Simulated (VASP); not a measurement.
Level of theory: PBE GGA with D3 dispersion (Becke-Johnson damping), VASP's PBE PAW potentials (set 64) (plane waves; VASP).

The input files of a VASP run:

**INCAR**
```
# general
SYSTEM  =  Mg2Si
PREC    =  Accurate
ENCUT   =  520   # plane-wave cut-off (eV)
LREAL   =  .FALSE.   # projection in real space or not
LASPH   =  .TRUE.   # aspherical one-centre terms

# electronic loop
EDIFF   =  1E-7
NELM    =  100   # most electronic steps
ALGO    =  Normal

# smearing
ISMEAR  =  0   # Gaussian
SIGMA   =  0.05   # width (eV)

# functional
GGA     =  PE   # PBE
IVDW    =  12

# ions
ISIF    =  2

# output
LWAVE   =  .FALSE.
LCHARG  =  .FALSE.
```

POSCAR:
```
Mg2Si
1
    0.0000000000     3.1346918022     3.1346918022
    3.1346918022     0.0000000000     3.1346918022
    3.1346918022     3.1346918022     0.0000000000
Mg Si
2 1
Direct
  0.2500000000   0.2500000000   0.2500000000
  0.7500000000   0.7500000000   0.7500000000
  1.0000000000   1.0000000000   0.0000000000
```

### KPOINTS
```
Automatic mesh
0
Gamma
6 6 6
0 0 0
```

POTCAR, in this order: Mg Si (PBE.64 set). Program: vasp_std.

### Question
Predict the energy per atom (σ→0), dispersion energy, band gap (on the k-mesh).

### Answer

The energy per atom (σ→0) comes out as -3266 meV/atom and the dispersion energy is -924 meV. The band gap (on the k-mesh) is 0.15 eV.

**OSZICAR**
```
...
DAV:   8    -0.887514199737E+01    0.42136E-04   -0.10607E-02   288   0.767E-01    0.232E-01
DAV:   9    -0.887513297783E+01    0.90195E-05   -0.15453E-04   352   0.915E-02    0.159E-01
DAV:  10    -0.887521123580E+01   -0.78258E-04   -0.18740E-04   296   0.810E-02    0.662E-02
DAV:  11    -0.887520616071E+01    0.50751E-05   -0.77645E-06   280   0.150E-02    0.339E-02
DAV:  12    -0.887520474261E+01    0.14181E-05   -0.10069E-05   272   0.153E-02    0.442E-03
DAV:  13    -0.887520484456E+01   -0.10195E-06   -0.32714E-07   336   0.371E-03    0.275E-03
DAV:  14    -0.887520487086E+01   -0.26302E-07   -0.32955E-08   224   0.102E-03
   1 F= -.97993390E+01 E0= -.97993012E+01  d E =-.757611E-04
```

The compound is Mg2Si in the antifluorite structure. It was relaxed first.
